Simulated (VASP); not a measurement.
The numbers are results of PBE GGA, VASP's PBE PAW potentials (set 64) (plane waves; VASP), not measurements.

A VASP calculation is set up with these files.

INCAR:
```
SYSTEM = TaC
PREC = Accurate
ENCUT = 520
EDIFF = 1E-6
NELM = 100
ALGO = Normal
LREAL = .FALSE.
LASPH = .TRUE.
ISMEAR = 1
SIGMA = 0.1
GGA = PE
LMAXMIX = 6
LWAVE = .FALSE.
LCHARG = .FALSE.
ISIF = 2
ISPIN = 2
MAGMOM = 1.0 1.0
```

File POSCAR:
```
TaC
1
    0.0000000000     2.2746000000     2.2746000000
    2.2746000000     0.0000000000     2.2746000000
    2.2746000000     2.2746000000     0.0000000000
Ta C
1 1
Direct
  0.0000000000   0.0000000000   0.0000000000
  0.5000000000   0.5000000000   0.5000000000
```

File KPOINTS:
```
kpoints
0
G
  10 10 10
0 0 0
```

POTCAR, in this order: Ta_pv C (PBE.64 set). Program: vasp_std.

Output of the run:

**OUTCAR**
```
 ion  position               nearest neighbor table
   1  0.000  0.000  0.000-   2 2.27   2 2.27   2 2.27   2 2.27   2 2.27   2 2.27
   2  0.500  0.500  0.500-   1 2.27   1 2.27   1 2.27   1 2.27   1 2.27   1 2.27
  LATTYP: Found a face centered cubic cell.
 ALAT       =     4.5492000000
 Subroutine PRICEL returns:
 Original cell was already a primitive cell.
 Subroutine GETGRP returns: Found 48 space group operations
The static configuration has the point symmetry O_h .
The dynamic configuration has the point symmetry O_h .
The overall configuration has the point symmetry O_h .
 Subroutine INISYM returns: Found 48 space group operations
 Subroutine IBZKPT returns following result:
 Found     47 irreducible k-points:

 Following reciprocal coordinates:
            Coordinates               Weight
  0.000000  0.000000  0.000000      1.000000
  0.100000  0.000000  0.000000      8.000000
  0.200000  0.000000  0.000000      8.000000
  0.300000  0.000000  0.000000      8.000000
  0.400000  0.000000  0.000000      8.000000
  0.500000  0.000000  0.000000      4.000000
  0.100000  0.100000  0.000000      6.000000
  0.200000  0.100000  0.000000     24.000000
...
```

File OSZICAR:
```
       N       E                     dE             d eps       ncg     rms          rms(c)
DAV:   1     0.787954876218E+02    0.78795E+02   -0.81043E+03  2256   0.121E+03
DAV:   2    -0.219838684797E+02   -0.10078E+03   -0.96745E+02  2704   0.305E+02
DAV:   3    -0.251342087622E+02   -0.31503E+01   -0.31030E+01  2836   0.482E+01
DAV:   4    -0.251694797721E+02   -0.35271E-01   -0.35211E-01  2600   0.513E+00
DAV:   5    -0.251699182754E+02   -0.43850E-03   -0.43848E-03  2808   0.477E-01    0.229E+01
DAV:   6    -0.222299909132E+02    0.29399E+01   -0.13729E+01  2580   0.290E+01    0.824E+00
DAV:   7    -0.221917268528E+02    0.38264E-01   -0.44387E-01  2612   0.532E+00    0.539E+00
DAV:   8    -0.221676444031E+02    0.24082E-01   -0.10540E-01  2700   0.282E+00    0.125E+00
DAV:   9    -0.221642086677E+02    0.34357E-02   -0.73425E-03  2584   0.807E-01    0.306E-01
DAV:  10    -0.221637840222E+02    0.42465E-03   -0.22278E-03  2640   0.329E-01    0.148E-01
DAV:  11    -0.221637702161E+02    0.13806E-04   -0.14337E-04  2620   0.137E-01    0.940E-02
DAV:  12    -0.221637558284E+02    0.14388E-04   -0.93340E-05  2568   0.726E-02    0.161E-02
DAV:  13    -0.221637552383E+02    0.59007E-06   -0.31126E-06  2460   0.183E-02
   1 F= -.22163755E+02 E0= -.22163903E+02  d E =0.442429E-03  mag=     0.0000
```

**OUTCAR**
```
------------------------ aborting loop because EDIFF is reached ----------------------------------------
  FORCE on cell =-STRESS in cart. coord.  units (eV):
  Direction    XX          YY          ZZ          XY          YZ          ZX
  --------------------------------------------------------------------------------------
  Total       -2.0496762     -2.0496762     -2.0496762     -0.0000000      0.0000000      0.0000000
  in kB     -139.5245866   -139.5245866   -139.5245866     -0.0000000      0.0000000      0.0000000
  external PRESSURE =    -139.5245866 kB  Pullay stress =       0.0000000 kB
  volume of cell :       23.54
      direct lattice vectors                 reciprocal lattice vectors
     0.000000000  2.274600000  2.274600000    -0.219818869  0.219818869  0.219818869
     2.274600000  0.000000000  2.274600000     0.219818869 -0.219818869  0.219818869
     2.274600000  2.274600000  0.000000000     0.219818869  0.219818869 -0.219818869
  FREE ENERGIE OF THE ION-ELECTRON SYSTEM (eV)
  ---------------------------------------------------
  free  energy   TOTEN  =       -22.1637552383 eV

  energy  without entropy=      -22.1641976670  energy(sigma->0) =      -22.16390271
```
(Selected blocks of OUTCAR.)

The compound is TaC in the rock salt structure. The cell was not relaxed at this level.
